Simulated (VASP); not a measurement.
# TiRuN2 (P3m1) in VASP: further runs, part 2 of 2

VASP 6.6.1.

### Step 3. Relaxation of cell and atoms, PBE

This run uses another cell than the first one, of 10.81 Å³/atom, 1.004 times its volume.

The input, INCAR:

```
SYSTEM = TiRuN2
ALGO     = Normal         ! electronic algorithm
EDIFF    = 1E-7           ! SCF threshold, eV
EDIFFG   = -0.005         ! ionic threshold
ENCUT    = 520            ! plane-wave cutoff, eV
GGA      = PE             ! functional
IBRION   = 2              ! ionic algorithm
ISIF     = 3              ! what is computed and relaxed
ISMEAR   = 0              ! smearing method
KPAR     = 4            
LASPH    = .TRUE.         ! aspherical terms in the spheres
LCHARG   = .FALSE.        ! write CHGCAR
LREAL    = .FALSE.        ! projectors in reciprocal space
LWAVE    = .FALSE.        ! write WAVECAR
NELM     = 120            ! most SCF steps
NSW      = 60             ! ionic steps
POTIM    = 0.3            ! step
PREC     = Accurate       ! precision mode
SIGMA    = 0.1            ! smearing width, eV
```

The input, KPOINTS:

```
k-points
0
G
  12 12 6
  0 0 0
```

The input, POSCAR:

```
TiRuN2                                  
1.0
    3.0910648655      0.0000000000      0.0000000000
   -1.5455324328      2.6769406987      0.0000000000
    0.0000000000      0.0000000000      5.2251990667
  Ti              Ru              N             
     1     1     2
Direct
     0.0000000000000000    1.0000000000000000    0.9612878747196465
     0.3333333300000021    0.6666666699999979    0.4010185765203801
     0.3333333300000021    0.6666666699999979    0.7870500546043878
     0.6666666699999979    0.3333333300000021    0.2227585141555881
```

Potentials or basis: VASP PAW PBE potentials, release 64 (Ti_sv, Ru_pv, N).

On the command line:

```
cat potpaw_PBE.64/Ti_sv/POTCAR potpaw_PBE.64/Ru_pv/POTCAR potpaw_PBE.64/N/POTCAR > POTCAR
mpirun -np 4 vasp_std > vasp.out
```

OUTCAR:

```text
SYSTEM = TiRuN2
   EDIFF = 1E-7
   EDIFFG = -0.005
   ENCUT = 520
   GGA = PE
   IBRION = 2
   ISIF = 3
   ISMEAR = 0
   LASPH = .TRUE.
   LREAL = .FALSE.
   NELM = 120
   NSW = 60
   POTIM = 0.3
   PREC = Accurate

 ion  position               nearest neighbor table
   1  0.000  0.000  0.961-   3 2.00   3 2.00   3 2.00   4 2.25   4 2.25   4 2.25   2 2.91   2 2.91
                             2 2.91
   2  0.333  0.667  0.401-   4 2.01   4 2.01   4 2.01   3 2.02   1 2.91   1 2.91   1 2.91
   3  0.333  0.667  0.787-   1 2.00   1 2.00   1 2.00   2 2.02
   4  0.667  0.333  0.223-   2 2.01   2 2.01   2 2.01   1 2.25   1 2.25   1 2.25

  LATTYP: Found a hexagonal cell.
 ALAT       =     3.0910648655
 C/A-ratio  =     1.6904203872

  Lattice vectors:

 A1 = (   3.0910648655,   0.0000000000,   0.0000000000)
 A2 = (  -1.5455324328,   2.6769406987,   0.0000000000)
 A3 = (   0.0000000000,   0.0000000000,   5.2251990667)

Analysis of symmetry for initial positions (statically):
=====================================================================
 Subroutine PRICEL returns:
 Original cell was already a primitive cell.

 Routine SETGRP: Setting up the symmetry group for a
 hexagonal supercell.

 Subroutine GETGRP returns: Found  6 space group operations
 (whereof  6 operations were pure point group operations)
 out of a pool of 24 trial point group operations.

The static configuration has the point symmetry C_3v.

Analysis of symmetry for dynamics (positions and initial velocities):
=====================================================================
 Subroutine PRICEL returns:
 Original cell was already a primitive cell.

 Routine SETGRP: Setting up the symmetry group for a
 hexagonal supercell.

 Subroutine GETGRP returns: Found  6 space group operations
 (whereof  6 operations were pure point group operations)
 out of a pool of 24 trial point group operations.

The dynamic configuration has the point symmetry C_3v.

 Subroutine INISYM returns: Found  6 space group operations
 (whereof  6 operations are pure point group operations),
 and found     1 'primitive' translations

----------------------------------------------------------------------------------------

                                     Primitive cell

  volume of cell :      43.2364

  direct lattice vectors                    reciprocal lattice vectors
     3.091064865  0.000000000  0.000000000     0.323513107  0.186780380  0.000000000
    -1.545532433  2.676940699  0.000000000     0.000000000  0.373560759  0.000000000
     0.000000000  0.000000000  5.225199067     0.000000000  0.000000000  0.191380268

  length of vectors
     3.091064865  3.091064866  5.225199067     0.373560759  0.373560759  0.191380268

  position of ions in fractional coordinates (direct lattice)
     0.000000000  0.000000000  0.961287875
[... 118 lines left out ...]
 maximum number of plane-waves:      1184
 NGX is ok and might be reduce to    24
   NGX = 11   NGY = 11   NGZ = 19

--------------------------------------- Ionic step        1  -------------------------------------------

 number of electron      35.9999986 magnetization

 Free energy of the ion-electron system (eV)
  ---------------------------------------------------
  ext. energy  EPLUGINS =         0.00000000
  ---------------------------------------------------
  free energy    TOTEN  =       -36.10899498 eV

  energy without entropy =      -36.10163916  energy(sigma->0) =      -36.10531707

------------------------ aborting loop because EDIFF is reached ----------------------------------------

  FORCE on cell =-STRESS in cart. coord.  units (eV):
  Direction    XX          YY          ZZ          XY          YZ          ZX
  --------------------------------------------------------------------------------------
  -------------------------------------------------------------------------------------
  Total        0.0101291      0.0101291      0.0091386     -0.0000000      0.0000000     -0.0000000
  in kB        0.3753451      0.3753451      0.3386402     -0.0000000      0.0000000     -0.0000000
  external PRESSURE =       0.3631101 kB  Pullay stress =       0.0000000 kB

 VOLUME and BASIS-vectors are now :
 -----------------------------------------------------------------------------
  energy-cutoff  :      520.00
  volume of cell :       43.24
      direct lattice vectors                 reciprocal lattice vectors
     3.091064865  0.000000000  0.000000000     0.323513107  0.186780380  0.000000000
    -1.545532433  2.676940699  0.000000000     0.000000000  0.373560759  0.000000000
     0.000000000  0.000000000  5.225199067     0.000000000  0.000000000  0.191380268

 POSITION                                       TOTAL-FORCE (eV/Angst)
 -----------------------------------------------------------------------------------
      0.00000      0.00000      5.02292        -0.000000     -0.000000      0.006448
     -0.00000      1.78463      2.09540        -0.000000      0.000000      0.005298
     -0.00000      1.78463      4.11249         0.000000     -0.000000     -0.004852
      1.54553      0.89231      1.16396         0.000000      0.000000     -0.006894
 -----------------------------------------------------------------------------------
    total drift:                                0.000018     -0.000011     -0.000166

  FREE ENERGIE OF THE ION-ELECTRON SYSTEM (eV)
  ---------------------------------------------------
  free  energy   TOTEN  =       -36.1089949814 eV

  energy  without entropy=      -36.1016391553  energy(sigma->0) =      -36.10531707

--------------------------------------- Ionic step        2  -------------------------------------------

 number of electron      35.9999986 magnetization

 Free energy of the ion-electron system (eV)
  ---------------------------------------------------
  ext. energy  EPLUGINS =         0.00000000
  ---------------------------------------------------
  free energy    TOTEN  =       -36.10899725 eV

  energy without entropy =      -36.10163073  energy(sigma->0) =      -36.10531399

 E-fermi :  10.0553     XC(G=0): -12.6328

 val. band max:       10.0537498710   @ k =   0.4167   0.1667   0.0000
 cond. band min:      10.0590866469   @ k =   0.3333   0.1667   0.1667
 fundamental gap:      0.0053367759
 Fermi energy:        10.0553325192

 k-point     1 :       0.0000    0.0000    0.0000
  band No.  band energies     occupation
      1     -47.8347      2.00000
      2     -33.6320      2.00000
      3     -33.3219      2.00000
      4     -33.3219      2.00000
      5     -24.1717      2.00000
      6     -23.9131      2.00000
[... 589 lines left out ...]
     21      11.5796      0.00000
     22      11.7946      0.00000

 [... further k-points ...]

------------------------ aborting loop because EDIFF is reached ----------------------------------------

  FORCE on cell =-STRESS in cart. coord.  units (eV):
  Direction    XX          YY          ZZ          XY          YZ          ZX
  --------------------------------------------------------------------------------------
  -------------------------------------------------------------------------------------
  Total       -0.0082189     -0.0082189     -0.0018613      0.0000000      0.0000000      0.0000000
  in kB       -0.3044962     -0.3044962     -0.0689598      0.0000000      0.0000000      0.0000000
  external PRESSURE =      -0.2259841 kB  Pullay stress =       0.0000000 kB

 VOLUME and BASIS-vectors are now :
 -----------------------------------------------------------------------------
  energy-cutoff  :      520.00
  volume of cell :       43.25
      direct lattice vectors                 reciprocal lattice vectors
     3.091291434 -0.000000000 -0.000000000     0.323489396  0.186766690  0.000000000
    -1.545645717  2.677136913  0.000000000     0.000000000  0.373533380  0.000000000
    -0.000000000  0.000000000  5.225544610     0.000000000  0.000000000  0.191367613

 POSITION                                       TOTAL-FORCE (eV/Angst)
 -----------------------------------------------------------------------------------
      1.54565      2.67714      5.02344        -0.000000     -0.000000      0.001713
     -0.00000      1.78476      2.09569         0.000000      0.000000     -0.002084
     -0.00000      1.78476      4.11262        -0.000000     -0.000000      0.001023
      1.54565      0.89238      1.16383         0.000000     -0.000000     -0.000652
 -----------------------------------------------------------------------------------
    total drift:                                0.000018     -0.000011      0.000135

  FREE ENERGIE OF THE ION-ELECTRON SYSTEM (eV)
  ---------------------------------------------------
  free  energy   TOTEN  =       -36.1089972487 eV

  energy  without entropy=      -36.1016307348  energy(sigma->0) =      -36.10531399

 reached required accuracy - stopping structural energy minimisation
```

Run time: 54 s. Hardware: 4 MPI ranks of Intel Xeon Platinum 8259CL at 2.50GHz (Skylake/Cascade Lake), shared host; peak memory 0.23 GiB.

Results:

| Property | Result |
| --- | --- |
| Free energy | -36.1090 eV |
| Relaxed volume | 10.81 Å³/atom |
| Relaxed cell | a = 3.091 Å, b = 3.091 Å, c = 5.226 Å, α = 90.00°, β = 90.00°, γ = 120.00° |
| Space group after relaxing (to 0.05 Å) | P3m1 (No. 156) |
| Energy gained by relaxing | 0.0 meV/atom |
| Ionic steps | 2 |
| Pressure after relaxing | 0.0 GPa |
| Band gap on the k mesh | none (metal or under the smearing width) |

Forces in eV/Å, atoms in the order of the input:
```
Ti   0.000  0.000  0.002
Ru   0.000  0.000 -0.002
N    0.000  0.000  0.001
N    0.000  0.000 -0.001
```

Final structure:
```
Ti Ru N
1.0
     3.09129    0.00000    0.00000
    -1.54565    2.67714    0.00000
     0.00000    0.00000    5.22554
Ti Ru N
1 1 2
Direct
  0.00000 0.00000 0.96132
  0.33333 0.66667 0.40105
  0.33333 0.66667 0.78702
  0.66667 0.33333 0.22272
```
